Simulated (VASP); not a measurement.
Computed with PBE0 hybrid, VASP's PBE PAW potentials (set 64) (plane waves; VASP).

Input for VASP

### POSCAR
```
CdSe
6.0257120
  0.0000000000   0.5000000000   0.5000000000
  0.5000000000   0.0000000000   0.5000000000
  0.5000000000   0.5000000000   0.0000000000
Cd Se
1 1
Cart
  0.0000000000   0.0000000000   0.0000000000
  0.7500000000   0.7500000000   0.7500000000
```

File KPOINTS:
```
Automatic
0
G
5 5 5
0 0 0
```

INCAR:
```
SYSTEM = CdSe
PREC = Accurate
ENCUT = 300
EDIFF = 1E-10
NELM = 100
ALGO = Normal
LREAL = .FALSE.
LASPH = .TRUE.
ISMEAR = 0
SIGMA = 0.01
GGA = PE
AEXX = 0.25
HFRCUT = -1
LHFCALC = .TRUE.
PRECFOCK = Fast
ISYM = 3
LMAXMIX = 4
LWAVE = .FALSE.
LCHARG = .FALSE.
ISIF = 2
```

POTCAR, in this order: Cd Se (PBE.64 set). Program: vasp_std.

What VASP printed:

**OUTCAR**
```
 ion  position               nearest neighbor table
   1  0.000  0.000  0.000-   2 2.61   2 2.61   2 2.61   2 2.61
   2  0.750  0.750  0.750-   1 2.61   1 2.61   1 2.61   1 2.61
  LATTYP: Found a face centered cubic cell.
 ALAT       =     6.0257120000
 Subroutine PRICEL returns:
 Original cell was already a primitive cell.
 Subroutine GETGRP returns: Found 24 space group operations
The static configuration has the point symmetry T_d .
The dynamic configuration has the point symmetry T_d .
 Subroutine INISYM returns: Found 24 space group operations
 Subroutine IBZKPT returns following result:
 Found     10 irreducible k-points:

 Following reciprocal coordinates:
            Coordinates               Weight
  0.000000  0.000000  0.000000      1.000000
  0.200000  0.000000  0.000000      8.000000
  0.400000  0.000000  0.000000      8.000000
  0.200000  0.200000  0.000000      6.000000
  0.400000  0.200000  0.000000     24.000000
 -0.400000  0.200000  0.000000     24.000000
 -0.200000  0.200000  0.000000     12.000000
  0.400000  0.400000  0.000000      6.000000
 -0.400000  0.400000  0.000000     12.000000
 -0.400000  0.400000  0.200000     24.000000
 Subroutine IBZKPT_HF returns following result:
   k-points           NKPTS =     10   k-points in BZ     NKDIM =    125   number of bands    NBANDS=     13
   number of dos      NEDOS =    301   number of ions     NIONS =      2
   total plane-waves  NPLWV =  13824
   dimension x,y,z NGX =    24 NGY =   24 NGZ =   24
   dimension x,y,z NGXF=    48 NGYF=   48 NGZF=   48
   ions per type =               1   1
   PREC   = accura    normal or accurate (medium, high low for compatibility)
   ISTART =      0    job   : 0-new  1-cont  2-samecut
   ICHARG =      2    charge: 1-file 2-atom 10-const
   ISPIN  =      1    spin polarized calculation?
   LNONCOLLINEAR =      F non collinear calculations
   LSORBIT =      F    spin-orbit coupling
   INIWAV =      1    electr: 0-lowe 1-rand  2-diag
   ENCUT  =  300.0 eV  22.05 Ry    4.70 a.u.   6.02  6.02  6.02*2*pi/ulx,y,z
   NELM   =    100;   NELMIN=  2; NELMDL= -5     # of ELM steps
   EDIFF  = 0.1E-09   stopping-criterion for ELM
   LREAL  =      F    real-space projection
   NLSPLINE    = F    spline interpolate recip. space projectors
   LMAXMIX     =    4 max onsite mixed and CHGCAR
   VOSKOWN=      0    Vosko Wilk Nusair interpolation
   EDIFFG = 0.1E-08   stopping-criterion for IOM
   NSW    =      0    number of steps for IOM
   NBLOCK =      1;   KBLOCK =      1    inner block; outer block
   IBRION =     -1    ionic relax: 0-MD 1-quasi-New 2-CG
   NFREE  =      0    steps in history (QN), initial steepest desc. (CG)
   ISIF   =      2    stress and relaxation
   ISYM   =      3    0-nonsym 1-usesym 2-fastsym
   TEIN   =    0.0    initial temperature
   TEBEG  =    0.0;   TEEND  =   0.0 temperature during run
   SMASS  =  -3.00    Nose mass-parameter (am)
   PSTRESS=    0.0 pullay stress
   NELECT =      18.0000    total number of electrons
   EFERMI =   0.00;   METHOD = LEGACY
   ISMEAR =     0;   SIGMA  =   0.01  broadening in eV -4-tet -1-fermi 0-gaus
   IALGO  =     38    algorithm
   LDIAG  =      T    sub-space diagonalisation (order eigenvalues)
   IMIX   =      1    mixing-type and parameters
     AMIX     =   0.40;   BMIX     =  1.00
     AMIX_MAG =   1.60;   BMIX_MAG =  1.00
     AMIN     =   0.10
   GGA     = PE    functional components
   VOSKOWN =     0    Vosko Wilk Nusair interpolation
   LHFCALC =     T    Hartree Fock is set to
   NKREDX  =     1    reduce k-point grid by
   AEXX    =    0.2500 exact exchange contribution
   HFSCREEN=    0.0000 screening length (either q_TF or 0.3 A-1)
   HFRCUT  =   -1.0000 spherical cutoff for potential kernel
   AGGAX   =    0.7500 GGA exchange part
...
```

**OSZICAR**
```
       N       E                     dE             d eps       ncg     rms          rms(c)
DAV:   1    -0.150633693440E+04   -0.15063E+04   -0.70890E+03   276   0.798E+02
DAV:   2    -0.158200678808E+04   -0.75670E+02   -0.72795E+02   320   0.230E+02
DAV:   3    -0.158476810358E+04   -0.27613E+01   -0.27576E+01   280   0.439E+01
DAV:   4    -0.158478188389E+04   -0.13780E-01   -0.13775E-01   310   0.305E+00
DAV:   5    -0.763820612435E+01    0.15771E+04   -0.94467E+00   260   0.409E+01    0.916E+00
DAV:   6    -0.733450623429E+01    0.30370E+00   -0.86556E-01   265   0.766E+00    0.569E+00
DAV:   7    -0.732651704464E+01    0.79892E-02   -0.27345E-01   275   0.358E+00    0.377E+00
DAV:   8    -0.733324740785E+01   -0.67304E-02   -0.25187E-02   290   0.116E+00    0.222E+00
DAV:   9    -0.733072676041E+01    0.25206E-02   -0.13346E-03   280   0.349E-01    0.124E+00
DAV:  10    -0.732959244014E+01    0.11343E-02   -0.10082E-03   280   0.221E-01    0.678E-01
DAV:  11    -0.732936685474E+01    0.22559E-03   -0.37121E-04   290   0.126E-01    0.377E-01
DAV:  12    -0.732932488004E+01    0.41975E-04   -0.81243E-05   280   0.722E-02    0.215E-01
DAV:  13    -0.732932125556E+01    0.36245E-05   -0.25650E-05   290   0.460E-02    0.124E-01
DAV:  14    -0.732932742024E+01   -0.61647E-05   -0.11442E-05   275   0.303E-02    0.710E-02
DAV:  15    -0.732933377624E+01   -0.63560E-05   -0.50531E-06   280   0.191E-02    0.411E-02
DAV:  16    -0.732933810886E+01   -0.43326E-05   -0.21531E-06   275   0.118E-02    0.241E-02
DAV:  17    -0.732934066546E+01   -0.25566E-05   -0.95485E-07   280   0.752E-03    0.144E-02
DAV:  18    -0.732934207898E+01   -0.14135E-05   -0.44619E-07   280   0.492E-03    0.874E-03
DAV:  19    -0.732934283449E+01   -0.75552E-06   -0.21493E-07   270   0.328E-03    0.542E-03
DAV:  20    -0.732934322877E+01   -0.39427E-06   -0.10547E-07   280   0.223E-03    0.342E-03
DAV:  21    -0.732934343121E+01   -0.20244E-06   -0.52438E-08   270   0.153E-03    0.218E-03
DAV:  22    -0.732934353329E+01   -0.10209E-06   -0.26285E-08   275   0.106E-03    0.141E-03
DAV:  23    -0.732934358399E+01   -0.50696E-07   -0.13231E-08   275   0.742E-04    0.915E-04
DAV:  24    -0.732934360847E+01   -0.24482E-07   -0.66767E-09   275   0.523E-04    0.598E-04
DAV:  25    -0.732934361993E+01   -0.11464E-07   -0.33774E-09   275   0.371E-04    0.393E-04
DAV:  26    -0.732934362502E+01   -0.50914E-08   -0.17097E-09   270   0.266E-04    0.259E-04
DAV:  27    -0.732934362697E+01   -0.19427E-08   -0.86775E-10   275   0.192E-04    0.171E-04
DAV:  28    -0.732934362764E+01   -0.67485E-09   -0.43988E-10   275   0.140E-04    0.113E-04
DAV:  29    -0.732934362772E+01   -0.80263E-10   -0.22327E-10   259   0.103E-04
   1 F= -.73293436E+01 E0= -.73293436E+01  d E =-.280191E-44
```

### OUTCAR
```
------------------------ aborting loop because EDIFF is reached ----------------------------------------
  FORCE on cell =-STRESS in cart. coord.  units (eV):
  Direction    XX          YY          ZZ          XY          YZ          ZX
  --------------------------------------------------------------------------------------
  Total        1.1735217      1.1735217      1.1735217      0.0000000      0.0000000     -0.0000000
  in kB       34.3745153     34.3745153     34.3745153      0.0000000      0.0000000     -0.0000000
  external PRESSURE =      34.3745153 kB  Pullay stress =       0.0000000 kB
  volume of cell :       54.70
      direct lattice vectors                 reciprocal lattice vectors
     0.000000000  3.012856000  3.012856000    -0.165955492  0.165955492  0.165955492
     3.012856000  0.000000000  3.012856000     0.165955492 -0.165955492  0.165955492
     3.012856000  3.012856000  0.000000000     0.165955492  0.165955492 -0.165955492
  FREE ENERGIE OF THE ION-ELECTRON SYSTEM (eV)
  ---------------------------------------------------
  free  energy   TOTEN  =        -7.3293436277 eV

  energy  without entropy=       -7.3293436277  energy(sigma->0) =       -7.32934363

  exchange ACFDT corr.  =         0.00000000  see jH, gK, PRB 81, 115126
```
(Selected blocks of OUTCAR.)

At this cut-off the stress carries a Pulay error, which pulls relaxed volumes low.

The structure comes from a computed database's CdSe entry; how it stands against other phases isn't given here. The cell was not relaxed at this level. The run is one of a series of settings (EDIFF = 1E-10 against the base run), some of them coarse on purpose.
